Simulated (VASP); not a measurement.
These are PBE GGA, VASP's PBE PAW potentials (set 64) (plane waves; VASP 6.6.1) values and carry that method's errors.

The input files of a VASP run:

File KPOINTS:
```
kpoints
0
G
 12 12 1
0 0 0
```

### POSCAR
```
ReS2
1
    3.2143340000     0.0000000000     0.0000000000
   -1.6071670000     2.7836950000     0.0000000000
    0.0000000000     0.0000000000    17.0339770000
Re S
1 2
Direct
  0.6666670000   0.3333330000   0.5000000000
  0.3333330000   0.6666670000   0.4109430000
  0.3333330000   0.6666670000   0.5890570000
```

### INCAR
```
SYSTEM = ReS2
PREC = Accurate
ENCUT = 300
EDIFF = 1E-6
NELM = 100
ALGO = Normal
LREAL = .FALSE.
LASPH = .TRUE.
ISMEAR = 0
SIGMA = 0.136
GGA = PE
LMAXMIX = 6
LWAVE = .FALSE.
LCHARG = .FALSE.
ISIF = 2
```

POTCAR, in this order: Re S (PBE.64 set). Program: vasp_std.

The cell holds a wide vacuum, so values per volume refer to the whole cell. Unless said otherwise, spin-orbit coupling is left out, though it shifts the bands of the heavy elements here.

Problem. Predict the energy per atom (σ→0), largest force, band gap (on the k-mesh).

Solution. 
- energy per atom (σ→0): -7.113 eV/atom
- band gap (on the k-mesh): none (metal, semimetal or under 0.01 eV)
- largest force: 0.094 eV/Å

### OSZICAR
```
...
DAV:  16    -0.213613452037E+02   -0.28685E-04   -0.11138E-05   664   0.158E-02    0.252E-03
DAV:  17    -0.213613730194E+02   -0.27816E-04   -0.10881E-06   430   0.614E-03    0.228E-03
DAV:  18    -0.213613896157E+02   -0.16596E-04   -0.64803E-07   465   0.123E-02    0.345E-03
DAV:  19    -0.213613978656E+02   -0.82499E-05   -0.36687E-07   373   0.672E-03    0.216E-03
DAV:  20    -0.213614058929E+02   -0.80273E-05   -0.34242E-07   403   0.969E-03    0.308E-03
DAV:  21    -0.213614097388E+02   -0.38460E-05   -0.24815E-07   352   0.553E-03    0.683E-04
DAV:  22    -0.213614101249E+02   -0.38606E-06   -0.51940E-08   257   0.539E-03
   1 F= -.21361410E+02 E0= -.21339429E+02  d E =-.439618E-01
```

The cell is a hypothetical ReS2 sheet with vacuum, in the undistorted trigonal-prismatic (1H) structure, unrelaxed and run without spin polarization. Real ReS2 has a distorted octahedral structure and is a semiconductor, so the missing gap belongs to this cell, not to the known material.
